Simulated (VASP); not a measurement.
# LaS in VASP: further runs

LaS is run at these levels: PBEsol; tasks: single point, relaxation of cell and atoms.

Program: VASP 6.6.1. These are calculated values, not measurements. Logs are shortened: lines on timing, memory, paths and dates and some standing lists are left out, and cuts for length are marked.

### 1 The cell of the first run

Symmetry: P6_3/mmc, No. 194, hexagonal system. The conventional cell has a = 4.041 Å, b = 4.041 Å, c = 6.959 Å, α = 90.00°, β = 90.00°, γ = 120.00°. La (site symmetry -6m2) has 6 S at 2.91 Å within 3.8 Å. S (site symmetry -3m) has 6 La at 2.91 Å and 2 S at 3.48 Å within 3.8 Å.

### 2 Single point, PBEsol

Contents of INCAR:

```
SYSTEM = LaS
ALGO     = Normal         ! electronic algorithm
EDIFF    = 1E-6           ! SCF threshold, eV
ENCUT    = 520            ! plane-wave cutoff, eV
GGA      = PS             ! functional
ISIF     = 2              ! what is computed and relaxed
ISMEAR   = 0              ! smearing method
LASPH    = .TRUE.         ! aspherical terms in the spheres
LCHARG   = .FALSE.        ! write CHGCAR
LREAL    = .FALSE.        ! projectors in reciprocal space
LWAVE    = .FALSE.        ! write WAVECAR
NBANDS   = 25             ! bands
NELM     = 100            ! most SCF steps
PREC     = Accurate       ! precision mode
SIGMA    = 0.05           ! smearing width, eV
```

Contents of KPOINTS:

```
k-points
0
G
  8 8 6
  0 0 0
```

Contents of POSCAR:

```
LaS
1.0
    4.0410650935      0.0000000000      0.0000000000
   -2.0205325468      3.4996650293      0.0000000000
    0.0000000000      0.0000000000      6.9585317842
La S
2 2
Direct
    0.3333333333      0.6666666667      0.2500000000
    0.6666666667      0.3333333333      0.7500000000
    0.0000000000      0.0000000000      0.0000000000
    0.0000000000      0.0000000000      0.5000000000
```

Potentials or basis: VASP PAW PBE potentials, release 64 (La, S).

On the command line:

```
$ cat potpaw_PBE.64/La/POTCAR potpaw_PBE.64/S/POTCAR > POTCAR
$ mpirun -np 1 vasp_std > vasp.out
```

OUTCAR:

```text
SYSTEM = LaS
   EDIFF = 1E-6
   ENCUT = 520
   GGA = PS
   ISIF = 2
   ISMEAR = 0
   LASPH = .TRUE.
   LREAL = .FALSE.
   NELM = 100
   PREC = Accurate

 ion  position               nearest neighbor table
   1  0.333  0.667  0.250-   3 2.91   4 2.91   3 2.91   4 2.91   3 2.91   4 2.91
   2  0.667  0.333  0.750-   3 2.91   4 2.91   3 2.91   4 2.91   3 2.91   4 2.91
   3  0.000  0.000  0.000-   1 2.91   2 2.91   2 2.91   1 2.91   2 2.91   1 2.91
   4  0.000  0.000  0.500-   1 2.91   2 2.91   2 2.91   1 2.91   2 2.91   1 2.91

  LATTYP: Found a hexagonal cell.
 ALAT       =     4.0410650935
 C/A-ratio  =     1.7219548864

  Lattice vectors:

 A1 = (   4.0410650935,   0.0000000000,   0.0000000000)
 A2 = (  -2.0205325468,   3.4996650293,   0.0000000000)
 A3 = (   0.0000000000,   0.0000000000,   6.9585317842)

Analysis of symmetry for initial positions (statically):
=====================================================================
 Subroutine PRICEL returns:
 Original cell was already a primitive cell.

 Routine SETGRP: Setting up the symmetry group for a
 hexagonal supercell.

 Subroutine GETGRP returns: Found 24 space group operations
 (whereof 12 operations were pure point group operations)
 out of a pool of 24 trial point group operations.

The static configuration has the point symmetry D_3d.
 The point group associated with its full space group is D_6h.

Analysis of symmetry for dynamics (positions and initial velocities):
=====================================================================
 Subroutine PRICEL returns:
 Original cell was already a primitive cell.

 Routine SETGRP: Setting up the symmetry group for a
 hexagonal supercell.

 Subroutine GETGRP returns: Found 24 space group operations
 (whereof 12 operations were pure point group operations)
 out of a pool of 24 trial point group operations.

The dynamic configuration has the point symmetry D_3d.
 The point group associated with its full space group is D_6h.

 Subroutine INISYM returns: Found 24 space group operations
 (whereof 12 operations are pure point group operations),
 and found     1 'primitive' translations

----------------------------------------------------------------------------------------

                                     Primitive cell

  volume of cell :      98.4102

  direct lattice vectors                    reciprocal lattice vectors
     4.041065094  0.000000000  0.000000000     0.247459513  0.142870816  0.000000000
    -2.020532547  3.499665029  0.000000000     0.000000000  0.285741633  0.000000000
     0.000000000  0.000000000  6.958531784     0.000000000  0.000000000  0.143708476

  length of vectors
     4.041065094  4.041065094  6.958531784     0.285741633  0.285741633  0.143708476

  position of ions in fractional coordinates (direct lattice)
     0.333333333  0.666666667  0.250000000
     0.666666667  0.333333333  0.750000000
     0.000000000  0.000000000  0.000000000
     0.000000000  0.000000000  0.500000000

  ion indices of the primitive-cell ions
   primitive index   ion index
                 1           1
                 2           2
                 3           3
                 4           4

----------------------------------------------------------------------------------------

 KPOINTS: k-points

Automatic generation of k-mesh.
 Grid dimensions read from file:
 generate k-points for:    8    8    6

 Generating k-lattice:

  Cartesian coordinates                     Fractional coordinates (reciprocal lattice)
     0.030932439  0.017858852  0.000000000     0.125000000  0.000000000  0.000000000
     0.000000000  0.035717704  0.000000000     0.000000000  0.125000000  0.000000000
     0.000000000  0.000000000  0.023951413     0.000000000  0.000000000  0.166666667

  Length of vectors
     0.035717704  0.035717704  0.023951413

  Shift w.r.t. Gamma in fractional coordinates (k-lattice)
     0.000000000  0.000000000  0.000000000

 Subroutine IBZKPT returns following result:
 ===========================================

 Found     40 irreducible k-points:

 Following reciprocal coordinates:
            Coordinates               Weight
  0.000000  0.000000  0.000000      1.000000
  0.125000  0.000000  0.000000      6.000000
  0.250000  0.000000  0.000000      6.000000
  0.375000 -0.000000  0.000000      6.000000
  0.500000  0.000000  0.000000      3.000000
  0.125000  0.125000  0.000000      6.000000
[... 16 lines left out ...]
  0.250000  0.000000  0.333333     12.000000
  0.375000 -0.000000  0.333333     12.000000
 [... further k-points ...]
   k-points           NKPTS =     40   k-points in BZ     NKDIM =     40   number of bands    NBANDS=     25
   number of dos      NEDOS =    301   number of ions     NIONS =      4
   total plane-waves  NPLWV =  48600
   dimension x,y,z NGX =    30 NGY =   30 NGZ =   54
   dimension x,y,z NGXF=    60 NGYF=   60 NGZF=  108
   ions per type =               2   2
   NGX,Y,Z   is equivalent  to a cutoff of  12.34, 12.34, 12.90 a.u.
   NGXF,Y,Z  is equivalent  to a cutoff of  24.68, 24.68, 25.80 a.u.
 SYSTEM =  LaS
   PREC   = accura    normal or accurate (medium, high low for compatibility)
   ISTART =      0    job   : 0-new  1-cont  2-samecut
   ICHARG =      2    charge: 1-file 2-atom 10-const
   ISPIN  =      1    spin polarized calculation?
   LNONCOLLINEAR =      F non collinear calculations
   LSORBIT =      F    spin-orbit coupling
   LASPH  =      T    aspherical Exc in radial PAW
   ENCUT  =  520.0 eV  38.22 Ry    6.18 a.u.   7.51  7.51 12.94*2*pi/ulx,y,z
   NELM   =    100;   NELMIN=  2; NELMDL= -5     # of ELM steps
   EDIFF  = 0.1E-05   stopping-criterion for ELM
   LREAL  =      F    real-space projection
   EDIFFG = 0.1E-04   stopping-criterion for IOM
   NSW    =      0    number of steps for IOM
   IBRION =     -1    ionic relax: 0-MD 1-quasi-New 2-CG
   NFREE  =      0    steps in history (QN), initial steepest desc. (CG)
   ISIF   =      2    stress and relaxation
   ISYM   =      2    0-nonsym 1-usesym 2-fastsym
   POTIM  = 0.5000    time-step for ionic-motion
   TEBEG  =    0.0;   TEEND  =   0.0 temperature during run
   PSTRESS=    0.0 pullay stress
   NELECT =      34.0000    total number of electrons
   NUPDOWN=      -1.0000    fix difference up-down
   EMIN   =  10.00;   EMAX   =-10.00  energy-range for DOS
   EFERMI =   0.00;   METHOD = LEGACY
   ISMEAR =     0;   SIGMA  =   0.05  broadening in eV -4-tet -1-fermi 0-gaus
   EFERMI_NEDOS =   21; number of points for ismear=-14 and -15
   IALGO  =     38    algorithm
   IMIX   =      4    mixing-type and parameters
     AMIX     =   0.40;   BMIX     =  1.00
     AMIX_MAG =   1.60;   BMIX_MAG =  1.00
  volume/ion in A,a.u.               =      24.60       166.03
  Fermi-wavevector in a.u.,A,eV,Ry     =   1.148738  2.170801 17.954248  1.319600
  Thomas-Fermi vector in A             =   2.285412
   LORBIT       =      0    0 simple, 1 ext, 2 COOP (PROOUT), +10 PAW based schemes
   GGA     = PS    functional components
   LHFCALC =     F    Hartree Fock is set to
   AEXX    =    0.0000 exact exchange contribution
   IVDW    =     0    specifies the selected vdW correction
   LEPSILON=     F    determine dielectric tensor
   LRPA    =     F    only Hartree local field effects (RPA)
 non-spin polarized calculation
 Gauss-broadening in eV      SIGMA  =   0.05
  energy-cutoff  :      520.00
  volume of cell :       98.41
 maximum number of plane-waves:      2690
   NGX = 15   NGY = 15   NGZ = 25

 number of electron      34.0000005 magnetization

 Free energy of the ion-electron system (eV)
  ---------------------------------------------------
  ext. energy  EPLUGINS =         0.00000000
  ---------------------------------------------------
  free energy    TOTEN  =       -28.12598329 eV

  energy without entropy =      -28.12301514  energy(sigma->0) =      -28.12449921

 E-fermi :   8.8823     XC(G=0): -10.3332

 val. band max:        8.8818802717   @ k =   0.3750   0.2500   0.3333
 cond. band min:       8.9098287437   @ k =   0.2500   0.2500   0.5000
 fundamental gap:      0.0279484719
 Fermi energy:         8.8823225850

 k-point     1 :       0.0000    0.0000    0.0000
  band No.  band energies     occupation
      1     -24.0488      2.00000
      2     -23.9782      2.00000
      3      -8.8858      2.00000
      4      -7.6185      2.00000
      5      -7.5432      2.00000
      6      -7.5432      2.00000
[... 17 lines left out ...]
     24      10.7581      0.00000
     25      10.8077      0.00000

 k-point     2 :       0.1250    0.0000    0.0000
  band No.  band energies     occupation
      1     -24.0367      2.00000
      2     -23.9711      2.00000
      3      -8.7974      2.00000
      4      -7.7690      2.00000
      5      -7.6382      2.00000
      6      -7.6214      2.00000
[... 17 lines left out ...]
     24      10.7408      0.00000
     25      10.7734      0.00000

 k-point     3 :       0.2500    0.0000    0.0000
  band No.  band energies     occupation
      1     -24.0063      2.00000
      2     -23.9548      2.00000
      3      -8.5546      2.00000
      4      -8.2515      2.00000
      5      -7.8826      2.00000
      6      -7.6779      2.00000
[... 17 lines left out ...]
     24      10.7290      0.00000
     25      10.8070      0.00000

 k-point     4 :       0.3750   -0.0000    0.0000
  band No.  band energies     occupation
      1     -23.9733      2.00000
      2     -23.9407      2.00000
      3      -8.6354      2.00000
      4      -8.2308      2.00000
      5      -8.1098      2.00000
      6      -7.7557      2.00000
[... 17 lines left out ...]
     24      10.8578      0.00000
     25      10.8677      0.00000
[... 477 lines left out ...]
 k-point    22 :       0.1250    0.0000    0.3333
  band No.  band energies     occupation
      1     -24.0205      2.00000
      2     -23.9877      2.00000
      3      -8.5861      2.00000
      4      -8.0841      2.00000
      5      -7.6534      2.00000
      6      -7.6070      2.00000
[... 17 lines left out ...]
     24      10.6808      0.00000
     25      10.7617      0.00000

 k-point    23 :       0.2500    0.0000    0.3333
  band No.  band energies     occupation
      1     -23.9935      2.00000
      2     -23.9678      2.00000
      3      -8.4733      2.00000
      4      -8.2999      2.00000
      5      -7.8659      2.00000
      6      -7.7092      2.00000
[... 17 lines left out ...]
     24      10.7818      0.00000
     25      10.8171      0.00000

 k-point    24 :       0.3750   -0.0000    0.3333
  band No.  band energies     occupation
      1     -23.9651      2.00000
      2     -23.9489      2.00000
      3      -8.6007      2.00000
      4      -8.4172      2.00000
      5      -7.9292      2.00000
      6      -7.7246      2.00000
[... 17 lines left out ...]
     24      10.8630      0.00000
     25      10.9138      0.00000

 [... further k-points ...]
[... 5 lines left out ...]
  --------------------------------------------------------------------------------------
  -------------------------------------------------------------------------------------
  Total       -0.0556364     -0.0556364     -0.0556626      0.0000000     -0.0000000     -0.0000000
  in kB       -0.9057944     -0.9057944     -0.9062210      0.0000000     -0.0000000     -0.0000000
  external PRESSURE =      -0.9059366 kB  Pullay stress =       0.0000000 kB

 VOLUME and BASIS-vectors are now :
 -----------------------------------------------------------------------------
  energy-cutoff  :      520.00
  volume of cell :       98.41
      direct lattice vectors                 reciprocal lattice vectors
     4.041065094  0.000000000  0.000000000     0.247459513  0.142870816  0.000000000
    -2.020532547  3.499665029  0.000000000     0.000000000  0.285741633  0.000000000
     0.000000000  0.000000000  6.958531784     0.000000000  0.000000000  0.143708476

 POSITION                                       TOTAL-FORCE (eV/Angst)
 -----------------------------------------------------------------------------------
     -0.00000      2.33311      1.73963         0.000000      0.000000      0.000000
      2.02053      1.16656      5.21890        -0.000000     -0.000000      0.000000
      0.00000      0.00000      0.00000        -0.000000      0.000000      0.000000
      0.00000      0.00000      3.47927        -0.000000      0.000000      0.000000
 -----------------------------------------------------------------------------------
    total drift:                               -0.000000      0.000000     -0.000000

  FREE ENERGIE OF THE ION-ELECTRON SYSTEM (eV)
  ---------------------------------------------------
  free  energy   TOTEN  =       -28.1259832923 eV

  energy  without entropy=      -28.1230151363  energy(sigma->0) =      -28.12449921
```

Wall time 2 min (1 thread of Intel Xeon Platinum 8259CL at 2.50GHz (Skylake/Cascade Lake), shared host); peak memory 0.27 GiB.

What came out:

| Quantity | Value |
| --- | --- |
| Free energy | -28.1260 eV |
| Pressure | -0.1 GPa |
| Band gap on the k mesh | zero (bands 17 and 18 overlap by 1.10 eV) |

Caveat: the PAW data sets were made with another functional, which shifts forces and pressure a little; spin-orbit coupling is left out, which moves the levels of the heavy elements.

### 3 Relaxation of cell and atoms, PBEsol

This run uses another cell than the first one, of 23.56 Å³/atom.

Contents of INCAR:

```
ALGO = Normal
EDIFF = 1E-6
EDIFFG = -0.01
ENCUT = 600
GGA = PS
IBRION = 2
ISIF = 3
ISMEAR = 0
LASPH = True
LCHARG = False
LREAL = False
LWAVE = False
NELM = 100
NSW = 80
PREC = Accurate
SIGMA = 0.05
```

Contents of KPOINTS:

```
k-points
0
Gamma
  8 8 6
```

Contents of POSCAR:

```
LaS
1.0
    4.2737685603      0.0000000000      0.0000000000
   -2.1368842802      3.7011921431      0.0000000000
    0.0000000000      0.0000000000      5.9565870733
La S
2 2
Direct
    0.3333333333      0.6666666667      0.2500000000
    0.6666666667      0.3333333333      0.7500000000
    0.0000000000      0.0000000000      0.0000000000
    0.0000000000      0.0000000000      0.5000000000
```

Potentials or basis: VASP PAW PBE potentials, release 64 (La, S).

On the command line:

```
$ cat potpaw_PBE.64/La/POTCAR potpaw_PBE.64/S/POTCAR > POTCAR
$ mpirun -np 1 vasp_std > vasp.out
```

OUTCAR:

```text
EDIFF = 1E-6
   EDIFFG = -0.01
   ENCUT = 600
   GGA = PS
   IBRION = 2
   ISIF = 3
   ISMEAR = 0
   LASPH = True
   LREAL = False
   NELM = 100
   NSW = 80
   PREC = Accurate

 ion  position               nearest neighbor table
   1  0.333  0.667  0.250-   3 2.88   4 2.88   3 2.88   4 2.88   3 2.88   4 2.88
   2  0.667  0.333  0.750-   3 2.88   4 2.88   3 2.88   4 2.88   3 2.88   4 2.88
   3  0.000  0.000  0.000-   1 2.88   2 2.88   2 2.88   1 2.88   2 2.88   1 2.88
   4  0.000  0.000  0.500-   1 2.88   2 2.88   2 2.88   1 2.88   2 2.88   1 2.88

  LATTYP: Found a hexagonal cell.
 ALAT       =     4.2737685603
 C/A-ratio  =     1.3937551810

  Lattice vectors:

 A1 = (   4.2737685603,   0.0000000000,   0.0000000000)
 A2 = (  -2.1368842802,   3.7011921431,   0.0000000000)
 A3 = (   0.0000000000,   0.0000000000,   5.9565870733)

Analysis of symmetry for initial positions (statically):
=====================================================================
 Subroutine PRICEL returns:
 Original cell was already a primitive cell.

 Routine SETGRP: Setting up the symmetry group for a
 hexagonal supercell.

 Subroutine GETGRP returns: Found 24 space group operations
 (whereof 12 operations were pure point group operations)
 out of a pool of 24 trial point group operations.

The static configuration has the point symmetry D_3d.
[... 173 lines left out ...]
  FORCE on cell =-STRESS in cart. coord.  units (eV):
  Direction    XX          YY          ZZ          XY          YZ          ZX
  --------------------------------------------------------------------------------------
  -------------------------------------------------------------------------------------
  Total       -1.6637889     -1.6637889     10.5760531      0.0000000     -0.0000000      0.0000000
  in kB      -28.2916770    -28.2916770    179.8390834      0.0000000     -0.0000000      0.0000000
  external PRESSURE =      41.0852432 kB  Pullay stress =       0.0000000 kB
[... 215 lines left out ...]
--------------------------------------- Ionic step        7  -------------------------------------------

 number of electron      34.0000001 magnetization

 Free energy of the ion-electron system (eV)
  ---------------------------------------------------
  ext. energy  EPLUGINS =         0.00000000
  ---------------------------------------------------
  free energy    TOTEN  =       -28.12555995 eV

  energy without entropy =      -28.12258114  energy(sigma->0) =      -28.12407054

 E-fermi :   8.8974     XC(G=0): -10.3398

 val. band max:        8.8973556178   @ k =   0.3750   0.2500   0.3333
 cond. band min:       8.9247686639   @ k =   0.2500   0.2500   0.5000
 fundamental gap:      0.0274130461
 Fermi energy:         8.8974005451

 k-point     1 :       0.0000    0.0000    0.0000
  band No.  band energies     occupation
      1     -24.0296      2.00000
      2     -23.9585      2.00000
      3      -8.8735      2.00000
      4      -7.5997      2.00000
      5      -7.5239      2.00000
      6      -7.5239      2.00000
[... 565 lines left out ...]
     20      10.5142      0.00000
     21      10.5841      0.00000

 [... further k-points ...]
[... 5 lines left out ...]
  --------------------------------------------------------------------------------------
  -------------------------------------------------------------------------------------
  Total        0.0277028      0.0277028      0.0176144     -0.0000000      0.0000000      0.0000000
  in kB        0.4516809      0.4516809      0.2871949     -0.0000000      0.0000000      0.0000000
  external PRESSURE =       0.3968522 kB  Pullay stress =       0.0000000 kB
[... 19 lines left out ...]
  FREE ENERGIE OF THE ION-ELECTRON SYSTEM (eV)
  ---------------------------------------------------
  free  energy   TOTEN  =       -28.1255599481 eV

  energy  without entropy=      -28.1225811354  energy(sigma->0) =      -28.12407054

 reached required accuracy - stopping structural energy minimisation
```

Run time: 9.3 min. Hardware: 1 thread of Intel Xeon Platinum 8259CL at 2.50GHz (Skylake/Cascade Lake), shared host; peak memory 0.31 GiB.

What came out:

| Property | Result |
| --- | --- |
| Free energy | -28.1256 eV |
| Relaxed volume | 24.57 Å³/atom |
| Relaxed cell | a = 4.039 Å, b = 4.039 Å, c = 6.957 Å, α = 90.00°, β = 90.00°, γ = 120.00° |
| Space group after relaxing (to 0.1 Å) | P6_3/mmc (No. 194) |
| Energy gained by relaxing | 213.5 meV/atom |
| Ionic steps | 7 |
| Pressure after relaxing | 0.0 GPa |
| Band gap on the k mesh | zero (bands 17 and 18 overlap by 1.10 eV) |

Step by step:
```tsv
step	energy change (eV)	largest force (eV/Å)	pressure (GPa)	volume (Å³)
1	0.0000	0.0000	4.11	94.22
2	-0.7469	0.0000	-2.71	102.02
3	-0.7638	0.0000	-3.84	103.55
4	-0.8354	0.0000	2.23	95.87
5	-0.8534	0.0000	0.13	98.18
6	-0.8534	0.0000	0.24	98.07
7	-0.8538	0.0000	0.04	98.27
```

Final structure:
```
CELL_PARAMETERS angstrom
4.03865 0.00000 0.00000
-2.01933 3.49758 0.00000
0.00000 0.00000 6.95662
ATOMIC_POSITIONS crystal
La 0.33333 0.66667 0.25000
La 0.66667 0.33333 0.75000
S 0.00000 0.00000 0.00000
S 0.00000 0.00000 0.50000
```

Caveat: a cell axis changed by over 15 % at a fixed basis, so the end point is rough; the PAW data sets were made with another functional, which shifts forces and pressure a little; spin-orbit coupling is left out, which moves the levels of the heavy elements.

[end of part 1 of 2]
